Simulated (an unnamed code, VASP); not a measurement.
# Cross-check of SnO2 between VASP and the unnamed code

Aim: how closely do two programs agree when they are given the same cell, functional and k mesh? The cell is taken from a series of runs on this material, whose earlier steps may have relaxed, scaled, displaced or heated it; both programs get it as it stands.

Program: the unnamed code. Level of theory: plane waves, with VASP 6.6.1 beside it; PBEsol, r2SCAN and PBEsol, spin-orbit coupling. Results are calculated unless marked as measured.

## Step 1: The structure

The cell holds 3 atoms: 1 Sn and 2 O. Cell: a = 3.063 Å, b = 3.063 Å, c = 28.100 Å, α = 90.0°, β = 90.0°, γ = 120.0°. Vacuum lies along c.

Structure file:

```cif
data_structure
_symmetry_space_group_name_H-M 'P 1'
_symmetry_Int_Tables_number 1
_cell_length_a 3.0634
_cell_length_b 3.0634
_cell_length_c 28.1000
_cell_angle_alpha 90.000
_cell_angle_beta 90.000
_cell_angle_gamma 120.000
_cell_volume 228.37
loop_
_atom_site_label
_atom_site_type_symbol
_atom_site_fract_x
_atom_site_fract_y
_atom_site_fract_z
_atom_site_occupancy
Sn1 Sn 0.33333 0.66667 0.50000 1
O2 O 0.66667 0.33333 0.54345 1
O3 O 0.66667 0.33333 0.45655 1
```

## Step 2: VASP: single point, PBEsol

With cell and atoms fixed, the geometry can't cause a difference; cores, projectors, grids and the points listed under the comparison can.

Lines of VASP's logs that name or quote its potential files are left out.

INCAR

```
SYSTEM = SnO2
PREC = Accurate
ENCUT = 520
EDIFF = 1E-06
NELM = 120
ISMEAR = -1
SIGMA = 0.02
LREAL = .FALSE.
ALGO = Normal
GGA = PS
NBANDS = 19
LORBIT = 11
LWAVE = .FALSE.
LCHARG = .FALSE.
ISIF = 2
LDIPOL = .TRUE.
IDIPOL = 3
DIPOL = 0.5 0.5 0.5
LVHAR = .TRUE.
LASPH = .TRUE.
GGA_COMPAT = .FALSE.
EFERMI = MIDGAP
NELMDL = -8
KPAR = 2
```

POSCAR

```
SnO2
1.0
    3.0633657874      0.0000000000      0.0000000000
   -1.5316828937      2.6529525930      0.0000000000
    0.0000000000      0.0000000000     28.1000000000
Sn O
1 2
Direct
    0.3333333333      0.6666666667      0.5000000000
    0.6666666666      0.3333333334      0.5434533073
    0.6666666666      0.3333333334      0.4565466927
```

KPOINTS

```
Automatic mesh
0
Gamma
9 9 1
0 0 0
```

Potentials, in the order of the species: Sn_d and O (PBE family, release 64).

The run is started by

```bash
$ mpirun -np 2 vasp_std
```

Numbers of over 12 decimals in the logs are rounded to 6 here.

Log:

```text
[banner, memory and clock lines left out]
running    2 mpi-ranks, on    1 nodes
 distrk:  each k-point on    1 cores,    2 groups
 distr:  one band on    1 cores,    1 groups

 POSCAR found type information on POSCAR SnO
 POSCAR found :  2 types and       3 ions
|                                                                             |
|               ----> ADVICE to this user running VASP <----                  |
|                                                                             |
|     You enforced a specific xc type in the INCAR file but a different       |
|     [... a line on the potential file left out ...]
|     I HOPE YOU KNOW WHAT YOU ARE DOING!                                     |
|                                                                             |

 LDA part: xc-table for (Slater+PW92), standard interpolation
 POSCAR, INCAR and KPOINTS ok, starting setup
 FFT: planning ... GRIDC
 FFT: planning ... GRID_SOFT
 FFT: planning ... GRID
 WAVECAR not read
 entering main loop
       N       E                     dE             d eps       ncg     rms          rms(c)
DAV:   1     0.239063059905E+03    0.23906E+03   -0.11873E+04   528   0.114E+03
DAV:   2     0.143372400563E+02   -0.22473E+03   -0.21422E+03   625   0.281E+02
DAV:   3    -0.194511160909E+02   -0.33788E+02   -0.33606E+02   544   0.131E+02
DAV:   4    -0.204318870872E+02   -0.98077E+00   -0.98011E+00   660   0.272E+01
DAV:   5    -0.204472002907E+02   -0.15313E-01   -0.15312E-01   590   0.338E+00
DAV:   6    -0.204478669335E+02   -0.66664E-03   -0.66664E-03   620   0.692E-01
DAV:   7    -0.204479136463E+02   -0.46713E-04   -0.46713E-04   675   0.154E-01
DAV:   8    -0.204479138597E+02   -0.21341E-06   -0.21341E-06   593   0.103E-02    0.964E+00
DAV:   9    -0.178837232012E+02    0.25642E+01   -0.12604E+01   709   0.629E+01    0.430E+00
DAV:  10    -0.178611692069E+02    0.22554E-01   -0.86340E-01   491   0.708E+00    0.217E+00
DAV:  11    -0.178254032268E+02    0.35766E-01   -0.12596E-01   610   0.279E+00    0.674E-01
DAV:  12    -0.178196289299E+02    0.57743E-02   -0.15757E-02   739   0.185E+00    0.127E-01
DAV:  13    -0.178202094876E+02   -0.58056E-03   -0.23875E-03   571   0.494E-01    0.437E-02
DAV:  14    -0.178202740770E+02   -0.64589E-04   -0.34460E-04   728   0.245E-01    0.192E-02
DAV:  15    -0.178203557129E+02   -0.81636E-04   -0.44889E-05   597   0.562E-02    0.825E-03
DAV:  16    -0.178203960114E+02   -0.40298E-04   -0.51246E-06   613   0.200E-02    0.305E-03
DAV:  17    -0.178204802613E+02   -0.84250E-04   -0.12333E-05   581   0.256E-02    0.377E-03
DAV:  18    -0.178204935002E+02   -0.13239E-04   -0.70602E-07   531   0.103E-02    0.156E-03
DAV:  19    -0.178205157639E+02   -0.22264E-04   -0.21161E-06   482   0.101E-02    0.772E-04
DAV:  20    -0.178205183148E+02   -0.25509E-05   -0.16966E-07   519   0.440E-03    0.311E-04
DAV:  21    -0.178205196363E+02   -0.13215E-05   -0.41586E-08   460   0.151E-03    0.127E-04
DAV:  22    -0.178205202340E+02   -0.59769E-06   -0.24467E-08   473   0.140E-03
   1 F= -.17820520E+02 E0= -.17820520E+02  d E =-.257354E-08
```

OUTCAR, selected parts (step 2):

```text
ion  position               nearest neighbor table
   1  0.333  0.667  0.500-   2 2.15   3 2.15   2 2.15   3 2.15   2 2.15   3 2.15
   2  0.667  0.333  0.543-   1 2.15   1 2.15   1 2.15
   3  0.667  0.333  0.457-   1 2.15   1 2.15   1 2.15

  LATTYP: Found a hexagonal cell.
 ALAT       =     3.0633657874
 C/A-ratio  =     9.1729169646

 Subroutine GETGRP returns: Found 12 space group operations
 (whereof 12 operations were pure point group operations)

The static configuration has the point symmetry D_3h.

 Found     12 irreducible k-points:

   k-points           NKPTS =     12   k-points in BZ     NKDIM =     12   number of bands    NBANDS=     19

   dimension x,y,z NGX =    24 NGY =   24 NGZ =  210
   dimension x,y,z NGXF=    48 NGYF=   48 NGZF=  420

   ENCUT  =  520.0 eV  38.22 Ry    6.18 a.u.   5.70  5.70 52.25*2*pi/ulx,y,z

   NELECT =      26.0000    total number of electrons

 k-points in reciprocal lattice and weights: Automatic mesh
   0.00000000  0.00000000  0.00000000       0.012
   0.11111111  0.00000000  0.00000000       0.074
   0.22222222 -0.00000000  0.00000000       0.074
   0.33333333  0.00000000  0.00000000       0.074
   0.44444444 -0.00000000  0.00000000       0.074
   0.11111111  0.11111111  0.00000000       0.074
   0.22222222  0.11111111  0.00000000       0.148
   0.33333333  0.11111111  0.00000000       0.148
   0.44444444  0.11111111  0.00000000       0.074
   0.22222222  0.22222222  0.00000000       0.074
   0.33333333  0.22222222  0.00000000       0.148
   0.33333333  0.33333333  0.00000000       0.025

 dipolmoment           0.000000      0.000000     -0.000000 electrons x Angstroem

 average (electrostatic) potential at core
       1-111.9827       2 -80.1283       3 -80.1283

 E-fermi :  -5.8759

 k-point     1 :       0.0000    0.0000    0.0000
  band No.  band energies     occupation
    ...
      9      -7.6144      2.00000
     10      -7.6144      2.00000
     11      -7.0592      2.00000
     12      -7.0592      2.00000
     13      -6.9479      2.00000
     14      -5.5608      0.00000
     15      -0.4155      0.00000
     16       2.0277      0.00000
     17       2.2450      0.00000
     18       2.3412      0.00000
    ...

 k-point     2 :       0.1111    0.0000    0.0000
  band No.  band energies     occupation
    ...
      9      -8.2902      2.00000
     10      -7.7877      2.00000
     11      -7.5338      2.00000
     12      -7.0796      2.00000
     13      -6.8712      2.00000
     14      -4.8614      0.00000
     15       0.1803      0.00000
     16       2.2538      0.00000
     17       2.5069      0.00000
     18       2.5958      0.00000
    ...

 k-point     3 :       0.2222   -0.0000    0.0000
  band No.  band energies     occupation
    ...
      9      -9.2151      2.00000
     10      -8.5134      2.00000
     11      -8.2095      2.00000
     12      -7.1304      2.00000
     13      -6.6820      2.00000
     14      -3.8000      0.00000
     15       1.2267      0.00000
     16       1.4690      0.00000
     17       3.0102      0.00000
     18       3.2804      0.00000
    ...

  Total        0.2298155      0.2298155      0.1330108      0.0000000      0.0000000      0.0000000
  in kB        1.6123348      1.6123348      0.9331742      0.0000000      0.0000000      0.0000000
  external PRESSURE =       1.3859479 kB  Pullay stress =       0.0000000 kB

  energy-cutoff  :      520.00
  volume of cell :      228.37
      direct lattice vectors                 reciprocal lattice vectors
     3.063365787  0.000000000  0.000000000     0.326438326  0.188469255  0.000000000
    -1.531682894  2.652952593  0.000000000     0.000000000  0.376938511  0.000000000
     0.000000000  0.000000000 28.100000000     0.000000000  0.000000000  0.035587189

 POSITION                                       TOTAL-FORCE (eV/Angst)
 -----------------------------------------------------------------------------------
     -0.00000      1.76864     14.05000         0.000000      0.000000      0.000000
      1.53168      0.88432     15.27104        -0.000000      0.000000      0.079980
      1.53168      0.88432     12.82896        -0.000000      0.000000     -0.079980
 -----------------------------------------------------------------------------------
    total drift:                                0.000001     -0.000000     -0.000000

  FREE ENERGIE OF THE ION-ELECTRON SYSTEM (eV)
  ---------------------------------------------------
  free  energy   TOTEN  =       -17.8205202340 eV

  energy  without entropy=      -17.8205202314  energy(sigma->0) =      -17.82052023

 vacuum level on the upper side and lower side of the slab         2.296         2.296

 total charge
# of ion       s       p       d       tot
------------------------------------------
    1        0.958   1.082  10.279  12.318
    2        1.588   3.343   0.000   4.931
    3        1.588   3.343   0.000   4.931
--------------------------------------------------
tot          4.134   7.767  10.279  22.180

[... 3 further parts left out ...]
```

## Step 3: unnamed code: single point, PBEsol

The unnamed code runs on its PAW soft_1 files.

The same cell, functional, mesh and smearing now go to the unnamed code, which takes its cutoff from its data sets.

input.yaml

```yaml
crystal:
  lattice:
    - [3.0633657874, 0.0, 0.0]
    - [-1.5316828937, 2.652952593, 0.0]
    - [0.0, 0.0, 28.1]
  atoms:
    - { symbol: Sn, position: [0.3333333333, 0.6666666667, 0.5] }
    - { symbol: O, position: [0.6666666667, 0.3333333333, 0.5434533073] }
    - { symbol: O, position: [0.6666666667, 0.3333333333, 0.4565466927] }
  periodic: [true, true, false]
kpoints:
  mp_grid: { grid: [9, 9, 1] }
  band_path:
    path:
      - [0, 0, 0]
      - [0.5, 0, 0]
      - [0.3333333333333, 0.3333333333333, 0]
      - [0, 0, 0]
    npoints: 10
hamiltonian:
  xc: pbesol
  pseudopotentials: { kind: paw, paw: { folder: soft_1 }, xc_functional: pbe }
scf:
  occupations: { method: fermi_dirac, width: 0.02 }
  n_extra_bands: 5
output:
  eigenvalues: true
  forces: true
  stress: true
  write_density: true
  write_potential: true
  elf: true
  volumetric_format: npy
```

The run is started by

```bash
$ dft run input.yaml --threads 8 --pin off --max-ram 17510MiB --backend cpu --events-out ev --progress --plain --runs-dir out
```

Log:

```text
scf.n_extra_bands = 5 over 13 filled bands (N_el = 26.0): the run solves 18 bands
Engine: dft, aarch64-unknown-linux-gnu
Pseudopotentials: kind: paw
Pseudopotential: Sn, paw, valence charge 14, recommended cutoff 420 eV (normal), soft_1/Sn.paw
Pseudopotential: O, paw, valence charge 6, recommended cutoff 420 eV (normal), soft_1/O.paw
Functional definition: PBEsol
  exchange = pbesol_x
  correlation = pbesol_c
Crystal: 3 atoms, lattice volume = 228.368 Å³
Basis set: ecut = 420 eV, 4437 PW (Γ), exchange–correlation on 48×48×384 points (8 copies of the dense FFT grid, shifted against one another)
Bands: 18, of which v1, the nominal top of the filled ones, is band 13 counted from 1 (12 counted from 0)
Symmetry: 12 space group operations
Space group: P-6m2 (ITA 187), of the structure as read, at distance tolerance 6.1e-5 Å
k-points: 12 of 81 (time reversal used)
Non-local potential: Sn, projectors of the file, l = 0: 2, l = 1: 2, l = 2: 2, l = 3: 1
Non-local potential: O, projectors of the file, l = 0: 2, l = 1: 2, l = 2: 1
PAW form: soft (Blöchl's): semilocal exchange-correlation on the pseudo side does not see the compensation charge
PAW frozen core: Sn, regenerated for the run's functional, and the local potential with it (the file was generated under x = pbe(κ = 0.804, μ = 0.219515), c = pbe(β = 0.066725))
PAW frozen core: O, regenerated for the run's functional, and the local potential with it (the file was generated under x = pbe(κ = 0.804, μ = 0.219515), c = pbe(β = 0.066725))
PAW one-centre angular grid: Sn, 590 points (default); XC on 64 Gauss nodes
PAW one-centre angular grid: O, 110 points (default); XC on 64 Gauss nodes
Initial density: superposition of atomic densities (neutral atoms: chi_scale 0, normalization atom)
Initial wavefunctions: pseudopotential atomic-orbital guess
Functional: x = pbesol(κ = 0.804, μ = 0.123457), c = pbesol(β = 0.046)
SCF iter   1: F=—  HF=-7072.195726 eV  |F-HF|=—  |Δ(HF+E_count)|=         —  Δρ=5.87e-2  dr2=9.59e0  ethr=3.10e-3  ⟨swp⟩=13.3  Hψ=1974  notcnv=0
preconditioner: auto → none  [insulator: Δε(μ)=2.406 eV  Ē_g=19.554 eV  σ=0.020 eV  W_gap=1.00  n_scr=16 (ndim 8)  ℏωp=12.5 eV  f_vac=0.795  D(μ)=0.00/eV (n_scr^D=0)  ε∞_Penn≈1.4]
SCF iter   2: F=—  HF=-7070.783496 eV  |F-HF|=—  |Δ(HF+E_count)|=    1.41e0  Δρ=4.97e-2  dr2=4.49e0  ethr=3.10e-3  ⟨swp⟩=5.8  Hψ=883  notcnv=0  defer=12
preconditioner: auto → LDOS  [insulator: Δε(μ)=0.683 eV  Ē_g=19.938 eV  σ=0.020 eV  W_gap=0.77  n_scr=16 (ndim 8)  ℏωp=12.5 eV  f_vac=0.803  D(μ)=1.08/eV (n_scr^D=8)  ε∞_Penn≈1.4  β→1.0]
SCF iter   3: F=—  HF=-7069.615775 eV  |F-HF|=—  |Δ(HF+E_count)|=    1.17e0  Δρ=5.59e-3  dr2=4.15e-2  ethr=3.10e-3  ⟨swp⟩=4.9  Hψ=760  notcnv=0  defer=11
SCF iter   4: F=—  HF=-7069.611264 eV  |F-HF|=—  |Δ(HF+E_count)|=   4.51e-3  Δρ=7.05e-4  dr2=1.29e-3  ethr=1.60e-4  ⟨swp⟩=4.0  Hψ=601  notcnv=0  defer=11
SCF iter   5: F=—  HF=-7069.610913 eV  |F-HF|=—  |Δ(HF+E_count)|=   3.51e-4  Δρ=1.54e-4  dr2=2.05e-5  ethr=4.96e-6  ⟨swp⟩=3.7  Hψ=565  notcnv=0  defer=11
SCF iter   6: F=—  HF=-7069.611096 eV  |F-HF|=—  |Δ(HF+E_count)|=   1.84e-4  Δρ=3.69e-5  dr2=1.84e-6  ethr=7.89e-8  ⟨swp⟩=3.8  Hψ=585  notcnv=0  defer=11
SCF iter   7: F=-7069.611107 eV  HF=-7069.611106 eV  |F-HF|=1.70e-7  |Δ(HF+E_count)|=   9.99e-6  Δρ=3.91e-6  dr2=2.46e-8  ethr=3.85e-10  ⟨swp⟩=28.9  Hψ=2995  notcnv=0
SCF 1 converged in 7 iterations: F = -7069.611107 eV  dr2 = 2.46e-8
  greatest PAW one-centre occupation: 0.995 electrons in one spin orbital (limit 2), on the Sn atom at site 0 (counted from 0), in its partial waves of l = 2
NSCF: frozen V_eff on 31 k-points
WARN: The output density's exchange-correlation potential varies sharply where the density is thin. Do not read a vacuum level from v_tot or v_xc, or from such a field of the output density. On a cell that repeats whose density bears no net charge and no dipole along the vacuum's axis use v_es (v_loc + v_h of the components); under efield.dipole_correction with no amplitude use v_es + v_field, which holds any externa [...]
SCF converged after 7 iterations
Free energy (F): -7069.611107 eV
Harris-Foulkes:  -7069.611106 eV  (|F-HF|=1.70e-7)
Internal energy: -7069.611107 eV  (E = F + TS)
E sigma→0 (E₀):  -7069.611107 eV
Fermi energy:    -8.149347 eV
--- Per-component energies (eV) ---
  E_band       = -527.341198
  E_kinetic    = 504.380706
  E_local      = -46096.212100  (includes V_loc(G=0)·N_el)
  E_nonlocal   = 252.161868
  E_hartree    = 22742.920289
  E_xc         = -265.097354
  E_vxc        = -260.751771  (∫ρ·V_xc dr)
  E_paw        = -4611.728623  (= ΣΔE_a)
  E_vpaw       = -412.767374  (= ΣTr[D̂ρ^β])
  E_aug_tail   = 0.001715  (compensation charges beyond the density's cutoff)
  E_ewald      = 20403.606976
  E_core_change = 0.355415  (= ΣΔE_core)
  E_smearing   = -0.000000  (= −TS)
  E_closure    = -0.000000  (closes the sum)
  Σ components = -7069.611107   (vs F -7069.611107, Δ=0.00e0)
--- Forces (eV/Å), atoms counted from 1 ---
  atom   1  Sn    -0.00000000     0.00000000     0.00000000
  atom   2  O      0.00000000    -0.00000000     0.00038874
  atom   3  O      0.00000000    -0.00000000    -0.00038874
  max |Σ_I F_I| component: 1.85e-17 eV/Å
--- 2D stress c σ (N/m, compression-positive) ---
        0.039884       0.000000       0.000000
        0.000000       0.039884       0.000000
        0.000000       0.000000       0.000000
  P = ½ c Tr σ = 0.0399 N/m
--- Band table (eV; the first three rows and the last of 12) ---
  k-point 0: bands = [... 9 lower, -9.8903, -9.3345, -9.3345, -9.2366, -7.8188, -2.6919, -0.2640 (-0.2712°), -0.0530, ... 1 higher]
  k-point 1: bands = [... 9 lower, -10.0631, -9.8086, -9.3549, -9.1593, -7.1233, -2.0973, -0.0409 (-0.0464°), 0.2091, ... 1 higher]
  k-point 2: bands = [... 9 lower, -10.7872, -10.4840, -9.4062, -8.9703, -6.0644, -1.0384, -0.8105 (-0.8105°), 0.7143, ... 1 higher]
  k-point 11: bands = [... 9 lower, -11.9047, -11.6040, -10.5058, -8.5110, -3.6576, -3.5801, 1.4827, 2.0860, ... 1 higher]
  ° read free of the cell's end (the report's vacuum.weakly_bound_levels)
```

Wall time 1.7 s (8 threads of Arm Neoverse V2, shared host); peak memory 0.59 GiB.

## Step 4: Comparison

Known differences besides the potentials themselves: the unnamed code cuts the interaction across the vacuum, VASP repeats the sheet with a dipole correction (LDIPOL); the cutoff is 420 eV in the unnamed code and 520 eV in VASP; the unnamed code makes its cores anew for this functional, VASP keeps those of its PBE data sets. Total energies have different zeros and are not compared.

The two programs side by side:

```csv
quantity,unnamed code,VASP,difference
gap on the k mesh (eV),0.692,0.661,+0.031
```

Forces (eV/Å; atoms numbered as in POSCAR):

```csv
atom,"unnamed code x, y, z","VASP x, y, z"
Sn1,"0.000, 0.000, 0.000","0.000, 0.000, 0.000"
O2,"0.000, 0.000, 0.000","0.000, 0.000, 0.080"
O3,"0.000, 0.000, 0.000","0.000, 0.000, -0.080"
```

The forces differ by 38 meV/Å r.m.s., where the r.m.s. force is 0.000 eV/Å in the unnamed code and 0.038 eV/Å in VASP: the atoms lie near their places of rest in the unnamed code, so a percentage would say little (all taken over all components). A gap on the mesh is an upper bound, since the band edges may lie between its points. Where the cell holds vacuum, a pressure given here is an average over it and none of the material.

## Step 5: unnamed code: single point, r2SCAN

With cell and atoms fixed, the geometry can't cause a difference; cores, projectors, grids and the points listed under the comparison can.

The cell is taken from a series of runs on this material, whose earlier steps may have relaxed, scaled, displaced or heated it; both programs get it as it stands.

input.yaml, the sections that differ from step 3:

```yaml
kpoints:
  mp_grid: { grid: [9, 9, 1] }
  band_path:
    path: [[0.0, 0.0, 0.0], [0.5, 0.0, 0.0], [0.3333333333, 0.3333333333, 0.0]]
    npoints: 1
hamiltonian:
  xc: r2scan
  pseudopotentials: { kind: paw, paw: { folder: soft_1 } }
scf:
  occupations: { method: fixed }
  n_extra_bands: 5
# crystal, output: as in step 3
```

Log:

```text
[...]
Crystal: 3 atoms, lattice volume = 228.368 Å³
Basis set: ecut = 500 eV, 5875 PW (Γ), exchange–correlation on 96×96×864 points (64 copies of the dense FFT grid, shifted against one another)
Bands: 18, of which v1, the nominal top of the filled ones, is band 13 counted from 1 (12 counted from 0)
Symmetry: 12 space group operations
[...]
k-point 1: bands = [... 9 lower, -10.4729, -10.1977, -9.7538, -9.5734, -7.1209, -1.6397 (-1.6397°), 0.2636 (0.2243°), 0.4277, ... 1 higher]
  k-point 2: bands = [... 9 lower, -11.1691, -10.8947, -9.8053, -9.3834, -6.0084, -0.5896 (-0.5896°), -0.3178 (-0.3178°), 1.0394, ... 1 higher]
  k-point 11: bands = [... 9 lower, -12.2788, -12.0567, -10.9081, -8.9224, -3.4267, -3.3080, 2.0030, 2.7457, ... 1 higher]
  ° read free of the cell's end (the report's vacuum.weakly_bound_levels)
[key lines of the parts left out:]
SCF converged after 9 iterations
Free energy (F): -7173.889507 eV
Fermi energy:    -8.922369 eV
P = ½ c Tr σ = -0.3145 N/m
```

Elapsed: 2.7 s, on 8 threads of Arm Neoverse V2, shared host; peak memory 0.99 GiB.

(Part 1 of 2 ends here.)

[Lines on the potential files, build, host, timing and source positions are cut from VASP's logs without a mark.]

[Logs are printed without paths, hosts, clocks, repeated set-up lines and the standing remarks that a program may print on its own settings, such as how far it seeks lower states.]

[Hosts, paths, dates, database ids (printed as entryN), source tags and the programs' standing remarks are cut or masked in the printed files.]

[VASP runs that did not converge can be left out without a line of their own.]
